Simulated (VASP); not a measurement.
Data:

```xyz
2
Lattice="0.0000 3.5424 3.5424 3.5424 0.0000 3.5424 3.5424 3.5424 0.0000" Properties=species:S:1:pos:R:3 pbc="T T T"
K     -0.0608     0.0026     0.0324
I      3.6033     3.5399     3.5100
```

These are PBE GGA, VASP's PBE PAW potentials (set 64) (plane waves; VASP) values and carry that method's errors. Settings: 300 eV cut-off, 6×6×6 Γ-centred mesh, Gaussian smearing of 0.010 eV, potentials K_sv I.

**Question.** Predict the energy per atom (σ→0).

**Answer.** 
The energy per atom (σ→0) comes out as -2.774 eV/atom.

The structure comes from a computed database's KI entry; how it stands against other phases isn't given here. The cell was not relaxed at this level, atoms are displaced from their ideal sites.
